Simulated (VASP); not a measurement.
Method: PBE GGA with spin-orbit coupling, VASP's PBE PAW potentials (set 64) (plane waves; VASP).

The input files of a VASP run:

KPOINTS:
```
Automatic
0
Gamma
10 10 6
0 0 0
```

File POSCAR:
```
Tc
1.0
  2.7365800000   0.0000000000   0.0000000000
 -1.3682900000   2.3699480000   0.0000000000
  0.0000000000   0.0000000000   4.3949000000
Tc
2
Cartesian
 -0.0029076163   1.5771743246   1.1096551163
  1.3711976162   0.7927736754   3.2852448837
```

### INCAR
```
ENCUT  =  300   ! plane-wave cut-off (eV)
MAGMOM  =  6*0.0
LORBIT  =  11   ! lm-projected
NELM  =  100
SIGMA  =  0.1   ! width (eV)
LNONCOLLINEAR  =  .True.
LMAXMIX  =  4   ! l cut-off of mixed one-centre charges
LASPH  =  .True.
ALGO  =  Normal   ! blocked Davidson
SYSTEM  =  Tc
GGA  =  PE   ! PBE
ISIF  =  2   ! forces and stress, cell fixed
EDIFF  =  1E-6
LWAVE  =  .False.
ISMEAR  =  -1   ! Fermi-Dirac
PREC  =  Accurate
LCHARG  =  .False.
GGA_COMPAT  =  .False.
LREAL  =  .False.
LSORBIT  =  .True.
```

POTCAR, in this order: Tc_pv (PBE.64 set). Program: vasp_ncl.

The resulting files:

File OSZICAR:
```
       N       E                     dE             d eps       ncg     rms          rms(c)
DAV:   1     0.272376477849E+03    0.27238E+03   -0.12089E+04 22930   0.107E+03
DAV:   2    -0.132014916376E+02   -0.28558E+03   -0.27747E+03 22778   0.395E+02
DAV:   3    -0.222402613651E+02   -0.90388E+01   -0.87626E+01 25108   0.821E+01
DAV:   4    -0.223655419208E+02   -0.12528E+00   -0.12416E+00 22372   0.871E+00
DAV:   5    -0.223671390111E+02   -0.15971E-02   -0.15947E-02 22818   0.898E-01    0.235E+01
DAV:   6    -0.210997729705E+02    0.12674E+01   -0.29522E+00 21344   0.172E+01    0.743E+00
DAV:   7    -0.209452826188E+02    0.15449E+00   -0.58433E-01 23640   0.687E+00    0.107E+00
DAV:   8    -0.209387336939E+02    0.65489E-02   -0.66062E-03 21976   0.744E-01    0.657E-01
DAV:   9    -0.209352528823E+02    0.34808E-02   -0.27694E-03 21668   0.551E-01    0.502E-02
DAV:  10    -0.209352768954E+02   -0.24013E-04   -0.53058E-05 22654   0.552E-02    0.128E-02
DAV:  11    -0.209352714011E+02    0.54943E-05   -0.44185E-06 18956   0.185E-02    0.731E-03
DAV:  12    -0.209352702125E+02    0.11886E-05   -0.39352E-07 10978   0.683E-03    0.216E-03
DAV:  13    -0.209352699172E+02    0.29531E-06   -0.74396E-08 10566   0.266E-03
   1 F= -.20935270E+02 E0= -.20900187E+02  d E =-.701666E-01  mag=    -0.0000     0.0000     0.0000
```

### OUTCAR
```
------------------------ aborting loop because EDIFF is reached ----------------------------------------
  FORCE on cell =-STRESS in cart. coord.  units (eV):
  Direction    XX          YY          ZZ          XY          YZ          ZX
  --------------------------------------------------------------------------------------
  Total        0.5836057      0.5390995      0.2594271      0.0230160     -0.0048971     -0.0051288
  in kB       32.8045528     30.3028553     14.5824347      1.2937310     -0.2752650     -0.2882894
  external PRESSURE =      25.8966143 kB  Pullay stress =       0.0000000 kB
  volume of cell :       28.50
      direct lattice vectors                 reciprocal lattice vectors
     2.736580000  0.000000000  0.000000000     0.365419611  0.210975093  0.000000000
    -1.368290000  2.369948000  0.000000000     0.000000000  0.421950186  0.000000000
     0.000000000  0.000000000  4.394900000     0.000000000  0.000000000  0.227536463
 POSITION                                       TOTAL-FORCE (eV/Angst)
 -----------------------------------------------------------------------------------
     -0.00291      1.57717      1.10966         0.018614      0.018011     -0.017219
      1.37120      0.79277      3.28524        -0.018614     -0.018011      0.017219
 -----------------------------------------------------------------------------------
    total drift:                               -0.000000      0.000000      0.000000
  FREE ENERGIE OF THE ION-ELECTRON SYSTEM (eV)
  ---------------------------------------------------
  free  energy   TOTEN  =       -20.9352699172 eV

  energy  without entropy=      -20.8651033445  energy(sigma->0) =      -20.90018663

 total charge

# of ion       s       p       d       tot
------------------------------------------
    1        0.482   6.498   5.122  12.102
    2        0.482   6.498   5.122  12.102
--------------------------------------------------
tot          0.964  12.996  10.243  24.204

 magnetization (x)

# of ion       s       p       d       tot
------------------------------------------
    1        0.000  -0.000   0.000   0.000
    2        0.000  -0.000   0.000   0.000
--------------------------------------------------
tot          0.000  -0.000   0.000   0.000

 magnetization (y)

# of ion       s       p       d       tot
------------------------------------------
    1        0.000   0.000  -0.000  -0.000
    2        0.000   0.000  -0.000  -0.000
--------------------------------------------------
tot          0.000   0.000  -0.000  -0.000

 magnetization (z)

# of ion       s       p       d       tot
------------------------------------------
    1        0.000  -0.000   0.000   0.000
    2        0.000  -0.000   0.000   0.000
--------------------------------------------------
tot          0.000  -0.000   0.000   0.000

 Ion:    1  E_soc:     -0.1969061

 Ion:    2  E_soc:     -0.1969061
```
(Selected blocks of OUTCAR.)

At this cut-off the stress carries a Pulay error, which pulls relaxed volumes low.

The structure comes from a computed database's Tc entry; how it stands against other phases isn't given here. The cell was not relaxed at this level, atoms are displaced from their ideal sites. The run is one of a series of settings (GGA_COMPAT = .FALSE., LNONCOLLINEAR = .TRUE., LSORBIT = .TRUE., MAGMOM = 0.0 0.0 0.0 0.0 0.0 0.0, program vasp_ncl against the base run), some of them coarse on purpose.
